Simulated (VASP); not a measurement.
OSZICAR of a VASP run on GeF4 (space group I-43m):

**OSZICAR**
```
...
DAV: 101     0.182054957641E+03   -0.60354E-01   -0.17689E-01   400   0.635E+00    0.168E+00
DAV: 102     0.181552493184E+03   -0.50246E+00   -0.41075E-01   400   0.722E+00    0.165E+00
DAV: 103     0.181433462510E+03   -0.11903E+00   -0.18617E-01   400   0.626E+00    0.163E+00
DAV: 104     0.181546204351E+03    0.11274E+00   -0.12274E-01   400   0.552E+00    0.165E+00
DAV: 105     0.181573657311E+03    0.27453E-01   -0.31098E-01   400   0.966E+00    0.166E+00
DAV: 106     0.180528577527E+03   -0.10451E+01   -0.35491E-01   432   0.729E+00    0.152E+00
DAV: 107     0.178243991276E+03   -0.22846E+01   -0.39730E-01   470   0.583E+00    0.118E+00
DAV: 108     0.177269907092E+03   -0.97408E+00   -0.14637E-01   444   0.423E+00    0.976E-01
DAV: 109     0.174563201924E+03   -0.27067E+01   -0.36811E-01   536   0.488E+00    0.479E-01
DAV: 110     0.173058850886E+03   -0.15044E+01   -0.24612E-01   428   0.463E+00    0.186E-01
DAV: 111     0.172484333903E+03   -0.57452E+00   -0.98079E-02   460   0.253E+00    0.156E-01
DAV: 112     0.170303138401E+03   -0.21812E+01   -0.12252E+01   472   0.383E+01    0.381E+00
DAV: 113     0.167140708305E+03   -0.31624E+01   -0.75197E-01   409   0.933E+00    0.270E+00
DAV: 114     0.166797741334E+03   -0.34297E+00   -0.12612E+01   609   0.468E+01    0.122E+00
DAV: 115     0.168709017874E+03    0.19113E+01   -0.12445E+00   451   0.112E+01    0.114E+00
DAV: 116     0.169410416058E+03    0.70140E+00   -0.16730E-01   421   0.483E+00    0.100E+00
DAV: 117     0.168506887209E+03   -0.90353E+00   -0.13444E-01   416   0.325E+00    0.136E+00
DAV: 118     0.168521699623E+03    0.14812E-01   -0.39355E-03   489   0.645E-01    0.137E+00
DAV: 119     0.168386330664E+03   -0.13537E+00   -0.62582E-03   400   0.873E-01    0.143E+00
DAV: 120     0.169314014086E+03    0.92768E+00   -0.42942E-02   456   0.198E+00    0.116E+00
DAV: 121     0.169026823184E+03   -0.28719E+00   -0.14230E+01   471   0.419E+01    0.342E+00
DAV: 122     0.168662029025E+03   -0.36479E+00   -0.13914E+00   400   0.123E+01    0.358E+00
DAV: 123     0.168750011912E+03    0.87983E-01   -0.14125E+01   536   0.501E+01    0.804E-01
DAV: 124     0.171248179539E+03    0.24982E+01   -0.14039E+00   400   0.108E+01    0.818E-01
DAV: 125     0.170244019435E+03   -0.10042E+01   -0.12824E+01   472   0.390E+01    0.339E+00
DAV: 126     0.168784465702E+03   -0.14596E+01   -0.73259E-01   408   0.792E+00    0.306E+00
DAV: 127     0.168395218793E+03   -0.38925E+00   -0.74864E-01   400   0.121E+01    0.280E+00
DAV: 128     0.169066899544E+03    0.67168E+00   -0.13676E+01   615   0.520E+01    0.896E-01
DAV: 129     0.171905232234E+03    0.28383E+01   -0.16757E+00   424   0.128E+01    0.859E-01
DAV: 130     0.172525821164E+03    0.62059E+00   -0.18056E-01   457   0.436E+00    0.524E-01
DAV: 131     0.170532496054E+03   -0.19933E+01   -0.13579E+01   472   0.403E+01    0.363E+00
DAV: 132     0.169489136597E+03   -0.10434E+01   -0.75192E-01   410   0.808E+00    0.355E+00
DAV: 133     0.169531101512E+03    0.41965E-01   -0.69825E-02   498   0.259E+00    0.347E+00
DAV: 134     0.170412850122E+03    0.88175E+00   -0.13366E+01   536   0.474E+01    0.523E-01
DAV: 135     0.172253810859E+03    0.18410E+01   -0.12753E+00   400   0.995E+00    0.555E-01
DAV: 136     0.170789241345E+03   -0.14646E+01   -0.13267E+01   472   0.397E+01    0.369E+00
DAV: 137     0.169538540615E+03   -0.12507E+01   -0.86770E-01   408   0.842E+00    0.343E+00
DAV: 138     0.168713338469E+03   -0.82520E+00   -0.49433E-02   459   0.346E+00    0.299E+00
DAV: 139     0.168516998102E+03   -0.19634E+00   -0.58055E-01   400   0.116E+01    0.296E+00
DAV: 140     0.168744954108E+03    0.22796E+00   -0.12681E+01   539   0.479E+01    0.946E-01
DAV: 141     0.169446610831E+03    0.70166E+00   -0.12605E+00   400   0.102E+01    0.120E+00
DAV: 142     0.168669976107E+03   -0.77663E+00   -0.13951E+01   472   0.418E+01    0.315E+00
DAV: 143     0.167058704719E+03   -0.16113E+01   -0.22626E+00   460   0.275E+01    0.252E+00
DAV: 144     0.167693780659E+03    0.63508E+00   -0.14605E+01   609   0.511E+01    0.115E+00
DAV: 145     0.168502616570E+03    0.80884E+00   -0.18429E+00   424   0.125E+01    0.154E+00
DAV: 146     0.167609381036E+03   -0.89324E+00   -0.54904E-02   565   0.283E+00    0.178E+00
DAV: 147     0.168434948984E+03    0.82557E+00   -0.92864E-02   432   0.296E+00    0.159E+00
DAV: 148     0.168062662567E+03   -0.37229E+00   -0.43271E-02   400   0.220E+00    0.166E+00
DAV: 149     0.168097411296E+03    0.34749E-01   -0.19428E-01   400   0.702E+00    0.165E+00
DAV: 150     0.168075362719E+03   -0.22049E-01   -0.93011E-02   400   0.342E+00    0.165E+00
DAV: 151     0.169503522988E+03    0.14282E+01   -0.10445E-01   432   0.314E+00    0.135E+00
DAV: 152     0.168954323297E+03   -0.54920E+00   -0.13143E+01   472   0.404E+01    0.286E+00
DAV: 153     0.170142103129E+03    0.11878E+01   -0.14212E+01   549   0.519E+01    0.650E-01
DAV: 154     0.171734307108E+03    0.15922E+01   -0.10817E+00   456   0.898E+00    0.108E+00
DAV: 155     0.169956679227E+03   -0.17776E+01   -0.13621E+01   472   0.404E+01    0.307E+00
DAV: 156     0.169593214029E+03   -0.36347E+00   -0.97442E-01   400   0.105E+01    0.314E+00
DAV: 157     0.170260769316E+03    0.66756E+00   -0.13314E+01   574   0.494E+01    0.572E-01
DAV: 158     0.168744720156E+03   -0.15160E+01   -0.16033E+00   432   0.115E+01    0.158E+00
DAV: 159     0.168587972781E+03   -0.15675E+00   -0.23632E-01   473   0.796E+00    0.166E+00
DAV: 160     0.168362075793E+03   -0.22590E+00   -0.34140E-02   433   0.277E+00    0.175E+00
DAV: 161     0.168712587203E+03    0.35051E+00   -0.40680E-02   400   0.245E+00    0.167E+00
DAV: 162     0.170085944488E+03    0.13734E+01   -0.15819E-01   400   0.419E+00    0.133E+00
DAV: 163     0.170469302135E+03    0.38336E+00   -0.32618E-02   455   0.163E+00    0.120E+00
DAV: 164     0.171074257067E+03    0.60495E+00   -0.23785E-02   400   0.144E+00    0.101E+00
DAV: 165     0.171624511469E+03    0.55025E+00   -0.31617E-02   400   0.158E+00    0.841E-01
DAV: 166     0.171089442610E+03   -0.53507E+00   -0.13165E+01   472   0.398E+01    0.373E+00
DAV: 167     0.172209977455E+03    0.11205E+01   -0.86098E-01   408   0.856E+00    0.464E+00
DAV: 168     0.174491289340E+03    0.22813E+01   -0.14624E+01   536   0.490E+01    0.726E-01
DAV: 169     0.174335442578E+03   -0.15585E+00   -0.10531E+01   472   0.383E+01    0.472E+00
DAV: 170     0.174217776722E+03   -0.11767E+00   -0.39986E-01   464   0.561E+00    0.504E+00
DAV: 171     0.174264077606E+03    0.46301E-01   -0.41307E-02   448   0.230E+00    0.484E+00
DAV: 172     0.174598494045E+03    0.33442E+00   -0.16632E-02   464   0.128E+00    0.485E+00
DAV: 173     0.174345031892E+03   -0.25346E+00   -0.44820E-03   440   0.625E-01    0.473E+00
DAV: 174     0.173571905663E+03   -0.77313E+00   -0.20379E-02   400   0.115E+00    0.451E+00
DAV: 175     0.174000834890E+03    0.42893E+00   -0.10930E+01   544   0.431E+01    0.655E-01
DAV: 176     0.173516580359E+03   -0.48425E+00   -0.10734E+00   408   0.920E+00    0.231E-01
DAV: 177     0.173345031241E+03   -0.17155E+00   -0.12920E+01   471   0.394E+01    0.484E+00
DAV: 178     0.171888428286E+03   -0.14566E+01   -0.11297E+00   400   0.118E+01    0.447E+00
DAV: 179     0.172704462329E+03    0.81603E+00   -0.13839E+01   584   0.482E+01    0.650E-01
DAV: 180     0.174087064239E+03    0.13826E+01   -0.14175E+00   484   0.128E+01    0.442E-01
DAV: 181     0.174102229965E+03    0.15166E-01   -0.33504E-01   400   0.555E+00    0.231E-01
DAV: 182     0.172986925554E+03   -0.11153E+01   -0.51771E-02   440   0.210E+00    0.416E-01
DAV: 183     0.172051485894E+03   -0.93544E+00   -0.12233E+01   472   0.382E+01    0.382E+00
DAV: 184     0.171354260831E+03   -0.69723E+00   -0.77233E-01   448   0.782E+00    0.391E+00
DAV: 185     0.169345282008E+03   -0.20090E+01   -0.14703E-01   400   0.429E+00    0.293E+00
DAV: 186     0.169128381762E+03   -0.21690E+00   -0.15770E-02   413   0.146E+00    0.284E+00
DAV: 187     0.167695196129E+03   -0.14332E+01   -0.34064E+01   464   0.174E+02    0.117E+00
DAV: 188     0.169606292716E+03    0.19111E+01   -0.49006E+00   598   0.225E+01    0.168E+00
DAV: 189     0.167906850080E+03   -0.16994E+01   -0.14408E+00   401   0.254E+01    0.233E+00
DAV: 190     0.166962865763E+03   -0.94398E+00   -0.36980E-01   542   0.112E+01    0.273E+00
DAV: 191     0.167758197559E+03    0.79533E+00   -0.19571E-01   400   0.476E+00    0.246E+00
DAV: 192     0.168057151126E+03    0.29895E+00   -0.14741E-01   406   0.576E+00    0.235E+00
DAV: 193     0.168429459096E+03    0.37231E+00   -0.84045E-02   400   0.355E+00    0.208E+00
DAV: 194     0.168556672231E+03    0.12721E+00   -0.90431E-02   400   0.436E+00    0.189E+00
DAV: 195     0.168875955666E+03    0.31928E+00   -0.64958E-02   400   0.331E+00    0.182E+00
DAV: 196     0.171597635825E+03    0.27217E+01   -0.20185E-01   533   0.564E+00    0.111E+00
DAV: 197     0.173530335152E+03    0.19327E+01   -0.86526E-02   452   0.350E+00    0.509E-01
DAV: 198     0.174209578467E+03    0.67924E+00   -0.13092E+00   400   0.250E+01    0.429E-01
DAV: 199     0.174207257269E+03   -0.23212E-02   -0.15848E-01   446   0.518E+00    0.470E-01
DAV: 200     0.173813499008E+03   -0.39376E+00   -0.26493E-02   400   0.222E+00
   1 F= 0.17381350E+03 E0= 0.17381350E+03  d E =-.689177E-18
       N       E                     dE             ncg
       N       E                     dE             ncg
       N       E                     dE             ncg
       N       E                     dE             ncg
       N       E                     dE             ncg
       N       E                     dE             ncg
       N       E                     dE             ncg
       N       E                     dE             ncg
       N       E                     dE             ncg
```

Question: Which electronic solver shows in the log?

Answer: It is blocked Davidson (ALGO = Normal, or the opening steps of other solvers). The INCAR had ALGO = Normal.

Question: Can the final energy be trusted as converged?

Answer: The run did not converge; its last values are not results. It stopped with EDIFF = 1E-6, NELM = 200 (modified Becke-Johnson potential (mBJ), plane waves, VASP's PBE PAW potentials (set 64)). mBJ is a potential without an energy functional, so even a converged run would give only levels, not a meaningful total energy. Here the levels aren't converged either.

The structure comes from a computed database's GeF4 entry (I-43m); how it stands against other phases isn't given here. It was relaxed first, which changed the volume by +15 %. The cell's shape comes from a PBE relaxation.
